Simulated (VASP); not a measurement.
Data:

```yaml
crystal:
  lattice:
    - [3.61861, 0.00000, 0.00000]
    - [-1.80930, 3.13380, 0.00000]
    - [0.00000, 0.00000, 8.84421]
  atoms:
    - { symbol: Hg, position: [0.24027, 0.24027, 0.50000] }
    - { symbol: Hg, position: [0.75973, 0.00000, 0.83333] }
    - { symbol: Hg, position: [0.00000, 0.75973, 0.16667] }
    - { symbol: O, position: [0.54061, 0.54061, 0.00000] }
    - { symbol: O, position: [0.45939, 0.00000, 0.33333] }
    - { symbol: O, position: [0.00000, 0.45939, 0.66667] }
```

All values below come from PBEsol GGA, VASP's PBE PAW potentials (set 64) (plane waves; VASP). Run with 400 eV cut-off, 7×7×3 Γ-centred mesh, Gaussian smearing of 0.010 eV, potentials Hg O.

At this cut-off the stress carries a Pulay error, which pulls relaxed volumes low.

**Question.** Give the stress tensor in GPa (positive for a compressed cell).

**Answer.** 
```
-4.55   0.00   0.00
 0.00  -4.55   0.00
 0.00   0.00  -5.27
```
The pressure is its mean diagonal, -4.79 GPa.

The structure comes from a computed database's HgO entry (P3_121); how it stands against other phases isn't given here. The cell was not relaxed at this level.
